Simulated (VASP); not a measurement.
**A VASP 6.6.1 single-point calculation on LuScO3**

INCAR

```
LWAVE = .FALSE.
ENCUT = 520
PREC = Accurate
LCHARG = .FALSE.
IBRION = -1
NELM = 120
NSW = 0
LREAL = .FALSE.
LASPH = .TRUE.
ISMEAR = -1
EDIFF = 1E-7
ISIF = 2
METAGGA = MBJ
SIGMA = 0.02
NBANDS = 27
```

KPOINTS

```
KPOINTS created by Atomic Simulation Environment
0
Gamma
6 6 6
0 0 0
```

POSCAR

```
Lu Sc O
 1.0000000000000000
     3.8664571302000001    0.0000000000000000    0.0000000000000000
     0.0000000000000000    3.8664571302000001    0.0000000000000000
     0.0000000000000000    0.0000000000000000    3.8664571302000001
 Lu  Sc  O
   1   1   3
Cartesian
  0.0000000000000000  0.0000000000000000  0.0000000000000000
  1.9332285650999999  1.9332285650999999  1.9332285650999999
  1.9332285650999999  1.9332285650999999  0.0000000000000000
  1.9332285650999999  0.0000000000000000  1.9332285650999999
  0.0000000000000000  1.9332285650999999  1.9332285650999999
```

The recommended PBE PAW datasets give the neutral cell 38 valence electrons.

Command

```
mpirun -np 1 vasp_std
```

OSZICAR

```
N       E                     dE             d eps       ncg     rms          rms(c)
DAV:   1     0.122494446368E+04    0.12249E+04   -0.18946E+04  1701   0.165E+03
DAV:   2     0.832962350116E+03   -0.39198E+03   -0.37895E+03  1808   0.697E+02
DAV:   3     0.790005223370E+03   -0.42957E+02   -0.41467E+02  1928   0.199E+02
DAV:   4     0.788556900158E+03   -0.14483E+01   -0.14419E+01  1896   0.299E+01
DAV:   5     0.788527443912E+03   -0.29456E-01   -0.29410E-01  1712   0.410E+00    0.324E+01
DAV:   6     0.798027903373E+03    0.95005E+01   -0.75429E+01  1992   0.105E+02    0.148E+01
DAV:   7     0.796008590958E+03   -0.20193E+01   -0.21177E+01  2008   0.448E+01    0.104E+01
DAV:   8     0.799381336759E+03    0.33727E+01   -0.12720E+01  1960   0.299E+01    0.631E+00
DAV:   9     0.800298615726E+03    0.91728E+00   -0.57657E+00  1799   0.175E+01    0.130E+00
DAV:  10     0.801007289704E+03    0.70867E+00   -0.79923E-01  1802   0.756E+00    0.114E+00
...
DAV:  42     0.801387763614E+03   -0.30989E-04   -0.36580E-09   684   0.144E-03    0.391E-05
DAV:  43     0.801387754792E+03   -0.88220E-05   -0.27555E-09   684   0.152E-03    0.409E-05
DAV:  44     0.801387732618E+03   -0.22174E-04   -0.25661E-09   666   0.125E-03    0.320E-05
DAV:  45     0.801387722414E+03   -0.10205E-04   -0.22105E-09   666   0.131E-03    0.219E-05
DAV:  46     0.801387715556E+03   -0.68581E-05   -0.17531E-09   666   0.108E-03    0.221E-05
DAV:  47     0.801387717211E+03    0.16555E-05   -0.15472E-09   657   0.107E-03    0.253E-05
DAV:  48     0.801387710543E+03   -0.66680E-05   -0.12800E-09   657   0.873E-04    0.237E-05
DAV:  49     0.801387707534E+03   -0.30093E-05   -0.10657E-09   657   0.871E-04    0.240E-05
DAV:  50     0.801387707580E+03    0.45969E-07   -0.83922E-10   648   0.716E-04
   1 F= 0.80138771E+03 E0= 0.80138771E+03  d E =-.329015E-13
```

Standard output (part)

```
POSCAR found type information on POSCAR LuScO
 POSCAR found :  3 types and       5 ions
 LDA part: xc-table for (None), standard interpolation
 POSCAR, INCAR and KPOINTS ok, starting setup
 WAVECAR not read
 entering main loop
```

It converged. Results: gap between bands v and c on the k mesh 4.46 eV; least direct gap on the k mesh 4.46 eV. Band v is the last that the valence electrons fill when counted band by band, and c is the next.

The MBJ potential has no energy functional, so only its levels carry meaning.

On sound settings PBE gives a gap of 2.63 eV on its mesh and a pressure of 19.3 GPa for the intended cell.

The run took about 2 min on one core of a shared host (Intel Xeon Platinum 8488C) and held 0.2 GiB at most.
